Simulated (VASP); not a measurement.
Method: PW91 GGA, VASP's PBE PAW potentials (set 64) (plane waves; VASP 6.6.1).

VASP input:

KPOINTS:
```
k-points along high-symmetry lines
15
Line-mode
Reciprocal
  0.000000   0.000000   0.000000 ! GAMMA
  0.500000  -0.500000   0.500000 ! H

  0.500000  -0.500000   0.500000 ! H
  0.000000  -0.000000   0.500000 ! N

  0.000000  -0.000000   0.500000 ! N
  0.000000   0.000000   0.000000 ! GAMMA

  0.000000   0.000000   0.000000 ! GAMMA
  0.250000   0.250000   0.250000 ! P

  0.250000   0.250000   0.250000 ! P
  0.500000  -0.500000   0.500000 ! H

  0.250000   0.250000   0.250000 ! P
  0.000000  -0.000000   0.500000 ! N
```

File POSCAR:
```
Fe
1.0
 -1.4140249514   1.4140249514   1.4140249514
  1.4140249514  -1.4140249514   1.4140249514
  1.4140249514   1.4140249514  -1.4140249514
Fe
1
direct
  0.0000000000   0.0000000000   0.0000000000
```

### INCAR
```
SYSTEM = Fe
PREC = Accurate; ENCUT = 520; LREAL = .False.
LASPH = .True.; ICHARG = 11
EDIFF = 1E-7; NELM = 100; ALGO = Normal
LMAXMIX = 4
ISMEAR = 0; SIGMA = 0.05
GGA = 91
ISPIN = 2; MAGMOM = 2.1
LWAVE = .False.; LCHARG = .False.; LORBIT = 11
```

POTCAR, in this order: Fe (PBE.64 set). Program: vasp_std. Read from the step before: CHGCAR.

What VASP printed:

File OUTCAR:
```
 ion  position               nearest neighbor table
   1  0.000  0.000  0.000-
  LATTYP: Found a body centered cubic cell.
 ALAT       =     2.8280499028
 Subroutine PRICEL returns:
 Original cell was already a primitive cell.
 Subroutine GETGRP returns: Found 48 space group operations
The static configuration has the point symmetry O_h .
The dynamic configuration has the point symmetry O_h .
The overall configuration has the point symmetry O_h .
 Subroutine INISYM returns: Found 48 space group operations
   k-points           NKPTS =     90   k-points in BZ     NKDIM =     90   number of bands    NBANDS=      9
   number of dos      NEDOS =    301   number of ions     NIONS =      1
   total plane-waves  NPLWV =   5832
   dimension x,y,z NGX =    18 NGY =   18 NGZ =   18
   dimension x,y,z NGXF=    36 NGYF=   36 NGZF=   36
   ions per type =               1
   PREC   = accura    normal or accurate (medium, high low for compatibility)
   ISTART =      0    job   : 0-new  1-cont  2-samecut
   ICHARG =     11    charge: 1-file 2-atom 10-const
   ISPIN  =      2    spin polarized calculation?
   LNONCOLLINEAR =      F non collinear calculations
   LSORBIT =      F    spin-orbit coupling
   INIWAV =      1    electr: 0-lowe 1-rand  2-diag
   ENCUT  =  520.0 eV  38.22 Ry    6.18 a.u.   4.55  4.55  4.55*2*pi/ulx,y,z
   NELM   =    100;   NELMIN=  2; NELMDL= -5     # of ELM steps
   EDIFF  = 0.1E-06   stopping-criterion for ELM
   LREAL  =      F    real-space projection
   NLSPLINE    = F    spline interpolate recip. space projectors
   LMAXMIX     =    4 max onsite mixed and CHGCAR
   VOSKOWN=      0    Vosko Wilk Nusair interpolation
   EDIFFG = 0.1E-05   stopping-criterion for IOM
   NSW    =      0    number of steps for IOM
   NBLOCK =      1;   KBLOCK =      1    inner block; outer block
   IBRION =     -1    ionic relax: 0-MD 1-quasi-New 2-CG
   NFREE  =      0    steps in history (QN), initial steepest desc. (CG)
   ISIF   =      2    stress and relaxation
   ISYM   =      2    0-nonsym 1-usesym 2-fastsym
   TEIN   =    0.0    initial temperature
   TEBEG  =    0.0;   TEEND  =   0.0 temperature during run
...
```

File OSZICAR:
```
       N       E                     dE             d eps       ncg     rms          rms(c)
DAV:   1     0.172008905883E+02    0.17201E+02   -0.42210E+03  3352   0.109E+03
DAV:   2    -0.831006714600E+01   -0.25511E+02   -0.23471E+02  3291   0.134E+02
DAV:   3    -0.865006417991E+01   -0.34000E+00   -0.33934E+00  3847   0.205E+01
DAV:   4    -0.865144910118E+01   -0.13849E-02   -0.13848E-02  3642   0.117E+00
DAV:   5    -0.865146159149E+01   -0.12490E-04   -0.12490E-04  3588   0.967E-02
DAV:   6    -0.865146176240E+01   -0.17091E-06   -0.17123E-06  3574   0.107E-02
DAV:   7    -0.865146176537E+01   -0.29708E-08   -0.26386E-08  2975   0.125E-03
   1 F= -.86514618E+01 E0= -.86501247E+01  d E =-.267412E-02  mag=     2.1498
```

File OUTCAR:
```



 magnetization (x)

# of ion       s       p       d       tot
------------------------------------------
    1       -0.005  -0.027   2.222   2.190
```
(Selected blocks of OUTCAR.)

**OUTCAR**
```
 val. band max:        5.9877525580   @ k =   0.4286  -0.4286   0.5000

 cond. band min:       5.9975042986   @ k =   0.0000   0.0000   0.4286



 spin component 1

 k-point     1 :       0.0000    0.0000    0.0000
  band No.  band energies     occupation
      1      -2.6027      1.00000
      2       3.5264      1.00000
      3       3.5264      1.00000
      4       3.5264      1.00000
      5       4.8166      1.00000
      6       4.8166      1.00000
      7      30.9237      0.00000
      8      30.9237      0.00000
      9      30.9237      0.00000

 k-point     2 :       0.0357   -0.0357    0.0357
  band No.  band energies     occupation
      1      -2.4963      1.00000
      2       3.5255      1.00000
      3       3.5255      1.00000
      4       3.5557      1.00000
      5       4.7687      1.00000
      6       4.8355      1.00000
      7      30.2189      0.00000
      8      30.8287      0.00000
      9      30.8287      0.00000

 k-point     3 :       0.0714   -0.0714    0.0714
  band No.  band energies     occupation
      1      -2.1820      1.00000
      2       3.5265      1.00000
      3       3.5265      1.00000
      4       3.6425      1.00000
      5       4.6269      1.00000
      6       4.8906      1.00000
      7      28.8504      0.00000
      8      30.3925      0.00000
      9      30.3925      0.00000

 k-point     4 :       0.1071   -0.1071    0.1071
  band No.  band energies     occupation
      1      -1.6755      1.00000
      2       3.5390      1.00000
      3       3.5390      1.00000
      4       3.7828      1.00000
      5       4.3978      1.00000
      6       4.9789      1.00000
      7      27.4511      0.00000
      8      29.3903      0.00000
      9      29.3903      0.00000

 k-point     5 :       0.1429   -0.1429    0.1429
  band No.  band energies     occupation
      1      -1.0074      1.00000
      2       3.5764      1.00000
...
```

The density is held fixed in this step, so its total energy and stress have no physical meaning. The occupations and magnetic moments are summed over k-points on the band path, not over a uniform mesh, so they aren't the crystal's converged values. The printed band edges don't mark a gap: iron is a metal.

The compound is Fe in the bcc structure. It was relaxed first.
